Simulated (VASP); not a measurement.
Computed with PBEsol GGA, VASP's PBE PAW potentials (set 64) (plane waves; VASP 6.6.1).

VASP input:

### POSCAR
```
GaAs
4.0000830
  0.0000000000   0.7071067930   0.7071067930
  0.7071067930   0.0000000000   0.7071067930
  0.7071067930   0.7071067930   0.0000000000
Ga As
1 1
direct
  0.0000000000   0.0000000000   0.0000000000
  0.2500000000   0.2500000000   0.2500000000
```

### INCAR
```
NELM = 100
PREC = Accurate
EDIFF = 1E-7   ! SCF stop (eV)
LOPTICS = .True.
NBANDS = 39
GGA = PS
ENCUT = 400
LREAL = .False.   ! projection in real space or not
LCHARG = .False.
LASPH = .True.
CSHIFT = 0.1
SIGMA = 0.01   ! width (eV)
NEDOS = 1001   ! DOS grid
LWAVE = .False.
SYSTEM = GaAs
ISMEAR = 0
LMAXMIX = 4   ! l cut-off of mixed one-centre charges
ALGO = Normal
```

### KPOINTS
```
Automatic mesh
0
Gamma
18 18 18
0 0 0
```

POTCAR, in this order: Ga_d As (PBE.64 set). Program: vasp_std.

The resulting files:

OSZICAR:
```
       N       E                     dE             d eps       ncg     rms          rms(c)
DAV:   1     0.127678811806E+03    0.12768E+03   -0.53976E+03 20252   0.548E+02
DAV:   2     0.511868458469E+01   -0.12256E+03   -0.10678E+03 16066   0.225E+02
DAV:   3    -0.902551406751E+01   -0.14144E+02   -0.13948E+02 18399   0.434E+01
DAV:   4    -0.928831929262E+01   -0.26281E+00   -0.26268E+00 17988   0.620E+00
DAV:   5    -0.928957721577E+01   -0.12579E-02   -0.12579E-02 17839   0.428E-01    0.294E+00
DAV:   6    -0.912552852315E+01    0.16405E+00   -0.83727E-02 22162   0.373E+00    0.174E+00
DAV:   7    -0.909323308672E+01    0.32295E-01   -0.25996E-02 18921   0.778E-01    0.563E-01
DAV:   8    -0.909136349813E+01    0.18696E-02   -0.56327E-03 17787   0.398E-01    0.913E-02
DAV:   9    -0.909153833422E+01   -0.17484E-03   -0.43564E-04 17891   0.116E-01    0.564E-02
DAV:  10    -0.909155430920E+01   -0.15975E-04   -0.15734E-05 18146   0.154E-02    0.299E-02
DAV:  11    -0.909157261891E+01   -0.18310E-04   -0.10092E-05 17515   0.150E-02    0.238E-03
DAV:  12    -0.909157285037E+01   -0.23145E-06   -0.30410E-07 19475   0.198E-03    0.127E-03
DAV:  13    -0.909157281903E+01    0.31334E-07   -0.34110E-08 16419   0.692E-04
   1 F= -.90915728E+01 E0= -.90915728E+01  d E =-.494666E-36
 imaginary and real dielectric function
```

### OUTCAR
```
------------------------ aborting loop because EDIFF is reached ----------------------------------------
  FORCE on cell =-STRESS in cart. coord.  units (eV):
  Direction    XX          YY          ZZ          XY          YZ          ZX
  --------------------------------------------------------------------------------------
  Total        0.0141456      0.0141456      0.0141456      0.0000000      0.0000000     -0.0000000
  in kB        0.5007724      0.5007724      0.5007724      0.0000000      0.0000000     -0.0000000
  external PRESSURE =       0.5007724 kB  Pullay stress =       0.0000000 kB
  volume of cell :       45.26
      direct lattice vectors                 reciprocal lattice vectors
     0.000000000  2.828485862  2.828485862    -0.176773024  0.176773024  0.176773024
     2.828485862  0.000000000  2.828485862     0.176773024 -0.176773024  0.176773024
     2.828485862  2.828485862  0.000000000     0.176773024  0.176773024 -0.176773024
  FREE ENERGIE OF THE ION-ELECTRON SYSTEM (eV)
  ---------------------------------------------------
  free  energy   TOTEN  =        -9.0915728190 eV

  energy  without entropy=       -9.0915728190  energy(sigma->0) =       -9.09157282

 plasma frequency squared (from intraband transitions) (eV^2)
  --------------------------------------------------------------------------------------
       0.000       0.000      -0.000
       0.000       0.000       0.000
      -0.000       0.000       0.000

 plasma frequency squared (from interband transitions, int dw w eps(2)(w)) (eV^2)
  --------------------------------------------------------------------------------------
     293.159       0.000      -0.000      -0.000       0.000       0.000
      -0.000       0.000     293.159       0.000      -0.000      -0.000
       0.000      -0.000      -0.000       0.000     293.159       0.000
```
(Selected blocks of OUTCAR.)

The dielectric response may not be converged in the k-mesh; for small gaps it tends to come out too large.

The compound is GaAs in the zinc blende structure. It was relaxed first.
